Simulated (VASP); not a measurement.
A run of VASP 6.6.1 is set up as follows.

File INCAR:

```
SYSTEM = AcC
ALGO     = Normal         ! electronic algorithm
EDIFF    = 1E-6           ! SCF threshold, eV
ENCUT    = 520            ! plane-wave cutoff, eV
ISIF     = 2              ! what is computed and relaxed
ISMEAR   = -5             ! smearing method
LASPH    = .True.         ! aspherical terms in the spheres
LCHARG   = .False.        ! write CHGCAR
LMAXMIX  = 6              ! l up to which the mixer works
LMIXTAU  = .True.       
LORBIT   = 11             ! projections on sites
LREAL    = .False.        ! projectors in reciprocal space
LWAVE    = .False.        ! write WAVECAR
METAGGA  = R2SCAN         ! meta-GGA
NEDOS    = 1001           ! points of the DOS
NELM     = 60             ! most SCF steps
PREC     = Accurate       ! precision mode
SIGMA    = 0.05           ! smearing width, eV
```

Contents of KPOINTS:

```
k-points
0
Gamma
  10 10 10
  0 0 0
```

POSCAR

```
AcC
1.0
    3.4224506178      0.0000000000      0.0000000000
    0.0000000000      3.4224506178      0.0000000000
    0.0000000000      0.0000000000      3.4224506178
Ac C
1 1
Direct
    0.0000000000      0.0000000000      0.0000000000
    0.5000000000      0.5000000000      0.5000000000
```

Potentials or basis: VASP PAW PBE potentials, release 64 (Ac, C).

Run with:

```console
$ cat potpaw_PBE.64/Ac/POTCAR potpaw_PBE.64/C/POTCAR > POTCAR
$ mpirun -np 1 vasp_std > vasp.out
```

(1) Predict the band gap on the k mesh.

(2) What does it give for the pressure?

Answers

(1) none (metal or under the smearing width).

(2) 0.2 GPa.

Caveat: the PAW data sets were made with another functional, which shifts forces and pressure a little; spin-orbit coupling is left out, which moves the levels of the heavy elements; tetrahedron occupations give inexact forces and stress in metals.

Time and hardware: the VASP run behind this (2 atoms in its input) took 70 s of wall time on one MPI rank of Intel Xeon 6975P-C (Granite Rapids). The host was shared, so the time is rough.
